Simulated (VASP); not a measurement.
These are r2SCAN meta-GGA, VASP's PBE PAW potentials (set 64) (plane waves; VASP) values and carry that method's errors.

Gaps are without spin-orbit coupling.

Order these relaxed crystals by band gap, smallest first: BaF2, Fm-3m (225); ZrO2, P4_2/nmc (137); Li3N, P6/mmm (191); CuCl, F-43m (216).

CuCl, F-43m (216) (0.96 eV), Li3N, P6/mmm (191) (1.54 eV), ZrO2, P4_2/nmc (137) (4.58 eV), BaF2, Fm-3m (225) (7.27 eV)
